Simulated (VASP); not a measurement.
These are PBE GGA, VASP's PBE PAW potentials (set 64) (plane waves; VASP) values and carry that method's errors.

Input for VASP

**INCAR**
```
# general
SYSTEM   =  MnAs
PREC     =  Accurate
ENCUT    =  400
LREAL    =  .False.
LASPH    =  .True.

# electronic loop
EDIFF    =  1E-6
NELM     =  100
ALGO     =  Normal
LMAXMIX  =  4

# smearing
ISMEAR   =  1
SIGMA    =  0.1

# functional
GGA      =  PE

# spin
ISPIN    =  2
MAGMOM   =  3.6 3.6 0.0 0.0

# ions
ISIF     =  2

# output
LWAVE    =  .False.
LCHARG   =  .False.
LORBIT   =  10
```

KPOINTS:
```
K-points
0
gamma
3 3 2
```

**POSCAR**
```
MnAs
3.7230750
  0.4862864702  -0.8737994803   0.0000000000
  0.4862864702   0.8737994803   0.0000000000
  0.0000000000   0.0000000000   1.5308517825
Mn As
2 2
Cart
  0.0000000000   0.0000000000   0.7654258912
  0.0000000000   0.0000000000   0.0000000000
  0.4862864702   0.2912670760   0.3827129456
  0.5114906979  -0.2912670760   1.1481388368
```

POTCAR, in this order: Mn_pv As (PBE.64 set). Program: vasp_std.

Output of the run:

File OUTCAR:
```
 ion  position               nearest neighbor table
   1  0.000  0.000  0.500-   4 2.48   3 2.55   3 2.55   3 2.59   4 2.60   4 2.61   2 2.85   2 2.85
  LATTYP: Found a base centered orthorhombic cell.
 ALAT       =     3.6209620000
 B/A-ratio  =     1.7968821545
 C/A-ratio  =     1.5740225940
 Subroutine PRICEL returns:
 Original cell was already a primitive cell.
 Subroutine GETGRP returns: Found  2 space group operations
The static configuration has the point symmetry C_1 .
 The point group associated with its full space group is C_1h.
The dynamic configuration has the point symmetry C_1 .
The overall configuration has the point symmetry C_1 .
 Subroutine INISYM returns: Found  2 space group operations
 Subroutine IBZKPT returns following result:
 Found     10 irreducible k-points:

 Following reciprocal coordinates:
            Coordinates               Weight
  0.000000  0.000000  0.000000      1.000000
  0.333333 -0.000000  0.000000      2.000000
 -0.000000  0.333333  0.000000      2.000000
  0.333333  0.333333  0.000000      2.000000
 -0.333333  0.333333  0.000000      2.000000
  0.000000  0.000000  0.500000      1.000000
  0.333333 -0.000000  0.500000      2.000000
 -0.000000  0.333333  0.500000      2.000000
  0.333333  0.333333  0.500000      2.000000
 -0.333333  0.333333  0.500000      2.000000
   k-points           NKPTS =     10   k-points in BZ     NKDIM =     10   number of bands    NBANDS=     26
   number of dos      NEDOS =    301   number of ions     NIONS =      4
   total plane-waves  NPLWV =  23040
   dimension x,y,z NGX =    24 NGY =   24 NGZ =   40
   dimension x,y,z NGXF=    48 NGYF=   48 NGZF=   80
   ions per type =               2   2
   PREC   = accura    normal or accurate (medium, high low for compatibility)
   ISTART =      0    job   : 0-new  1-cont  2-samecut
   ICHARG =      2    charge: 1-file 2-atom 10-const
   ISPIN  =      2    spin polarized calculation?
   LNONCOLLINEAR =      F non collinear calculations
...
```

File OSZICAR:
```
       N       E                     dE             d eps       ncg     rms          rms(c)
DAV:   1     0.292913724062E+03    0.29291E+03   -0.17610E+04  1160   0.123E+03
DAV:   2    -0.127833733177E+02   -0.30570E+03   -0.29392E+03  1050   0.368E+02
DAV:   3    -0.303936247556E+02   -0.17610E+02   -0.17053E+02  1234   0.933E+01
DAV:   4    -0.307947986840E+02   -0.40117E+00   -0.39910E+00  1140   0.133E+01
DAV:   5    -0.307996012625E+02   -0.48026E-02   -0.48013E-02  1178   0.174E+00    0.182E+01
DAV:   6    -0.328593886594E+02   -0.20598E+01   -0.40197E+01  1086   0.640E+01    0.247E+01
DAV:   7    -0.279929378468E+02    0.48665E+01   -0.17647E+01  1078   0.471E+01    0.538E+00
DAV:   8    -0.281375894639E+02   -0.14465E+00   -0.11801E+00  1086   0.595E+00    0.278E+00
DAV:   9    -0.281280210324E+02    0.95684E-02   -0.14264E-01  1102   0.325E+00    0.123E+00
DAV:  10    -0.281313374448E+02   -0.33164E-02   -0.16036E-02  1100   0.877E-01    0.591E-01
DAV:  11    -0.281322588258E+02   -0.92138E-03   -0.42736E-03  1078   0.576E-01    0.245E-01
DAV:  12    -0.281326932067E+02   -0.43438E-03   -0.64927E-04  1216   0.233E-01    0.137E-01
DAV:  13    -0.281328386663E+02   -0.14546E-03   -0.98095E-05  1236   0.813E-02    0.103E-01
DAV:  14    -0.281329050675E+02   -0.66401E-04   -0.29946E-05  1226   0.482E-02    0.696E-02
DAV:  15    -0.281329249773E+02   -0.19910E-04   -0.17031E-04  1166   0.137E-01    0.392E-02
DAV:  16    -0.281329485574E+02   -0.23580E-04   -0.22577E-05  1072   0.532E-02    0.152E-02
DAV:  17    -0.281329498785E+02   -0.13212E-05   -0.14348E-06   710   0.105E-02    0.858E-03
DAV:  18    -0.281329506213E+02   -0.74278E-06   -0.94044E-07   568   0.932E-03
   1 F= -.28132951E+02 E0= -.28133027E+02  d E =0.230494E-03  mag=     5.5677
```

OUTCAR:
```
------------------------ aborting loop because EDIFF is reached ----------------------------------------
  FORCE on cell =-STRESS in cart. coord.  units (eV):
  Direction    XX          YY          ZZ          XY          YZ          ZX
  --------------------------------------------------------------------------------------
  Total       -2.1622717     -3.8364957     -3.1141855      0.3910491      0.0000000      0.0000000
  in kB      -51.5998439    -91.5530529    -74.3160470      9.3318862      0.0000000      0.0000000
  external PRESSURE =     -72.4896479 kB  Pullay stress =       0.0000000 kB
  volume of cell :       67.14
      direct lattice vectors                 reciprocal lattice vectors
     1.810481000 -3.253221000  0.000000000     0.276169703 -0.153693831  0.000000000
     1.810481000  3.253221000  0.000000000     0.276169703  0.153693831  0.000000000
     0.000000000  0.000000000  5.699476000     0.000000000  0.000000000  0.175454726
 POSITION                                       TOTAL-FORCE (eV/Angst)
 -----------------------------------------------------------------------------------
      0.00000      0.00000      2.84974         0.226898      0.025596     -0.038277
      0.00000      0.00000      0.00000         0.226898      0.025596      0.038277
      1.81048      1.08441      1.42487         0.152845      0.114936      0.000000
      1.90432     -1.08441      4.27461        -0.606642     -0.166127      0.000000
 -----------------------------------------------------------------------------------
    total drift:                                0.000030      0.000024      0.000000
  FREE ENERGIE OF THE ION-ELECTRON SYSTEM (eV)
  ---------------------------------------------------
  free  energy   TOTEN  =       -28.1329506213 eV

  energy  without entropy=      -28.1331811153  energy(sigma->0) =      -28.13302745

 total charge

# of ion       s       p       d       tot
------------------------------------------
    1        0.273   6.240   5.094  11.606
    2        0.273   6.240   5.094  11.606
    3        1.214   1.504   0.055   2.773
    4        1.215   1.505   0.055   2.775
--------------------------------------------------
tot          2.975  15.488  10.298  28.760

 magnetization (x)

# of ion       s       p       d       tot
------------------------------------------
    1        0.028   0.021   2.849   2.898
    2        0.028   0.021   2.849   2.898
    3       -0.002  -0.140   0.004  -0.138
    4       -0.002  -0.140   0.004  -0.138
--------------------------------------------------
tot          0.053  -0.238   5.706   5.521
```
(Selected blocks of OUTCAR.)

The moments were started parallel, and other spin orders were not tried in this run.

The compound is MnAs in the NiAs type structure. The cell was not relaxed at this level, atoms are displaced from their ideal sites. The k-mesh is coarse (spacing up to 0.66 per Å, 2π included), so the numbers may not be converged in it. The run is one of a series of settings (KPOINTS 3×3×2 Γ-centred mesh against the base run), some of them coarse on purpose.
